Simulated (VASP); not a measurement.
Consider the following.

```
Cu
1.0
    0.00000     1.83814     1.80615
    1.81821     0.00000     1.80615
    1.81821     1.83814     0.00000
Cu
1
Direct
  0.00000   0.00000   0.00000
```

These are PBE GGA, VASP's PBE PAW potentials (set 64) (plane waves; VASP) values and carry that method's errors. Numerical set-up: 400 eV cut-off, 15×15×15 Γ-centred mesh, first-order Methfessel-Paxton smearing of 0.10 eV, potentials Cu.

Question: Give the stress tensor in GPa (positive for a compressed cell).

Answer: 
```
-1.46   0.00   0.00
 0.00  -2.30   0.00
 0.00   0.00  -1.26
```
The pressure is its mean diagonal, -1.67 GPa.

The compound is Cu in the fcc structure. The cell was not relaxed at this level; the lattice is strained from cubic to orthorhombic.
